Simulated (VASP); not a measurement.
A 63-atom supercell of SiC (zinc blende) holds C vacancy in charge state -1. It is relaxed twice, with the total moment held at 1 and at 3 μB. The numbers are results of PBE GGA, VASP's PBE PAW potentials (set 64) (plane waves; VASP), not measurements. Settings: PREC = Normal, LREAL = Auto, ISYM = 0, NELECT = 253.0, EDIFF = 1E-5, 400 eV cut-off, 1×1×1 Γ-centred mesh, Gaussian smearing of 0.050 eV, potentials Si C.

The cell is charged, with a uniform compensating background. The supercell is sampled at Γ alone, which is coarse: total energies, pressure and levels can be off, energies of defects by several tenths of an eV.

Q: Which spin state lies lower, and by how much?

A: The state with 3 μB lies lower, by 0.01 eV. That is far less than the error from the small cell and Γ-only sampling, so the two states are level here and the run doesn't settle which is the ground state.

The cell is a supercell with a defect, built from SiC (zinc blende).
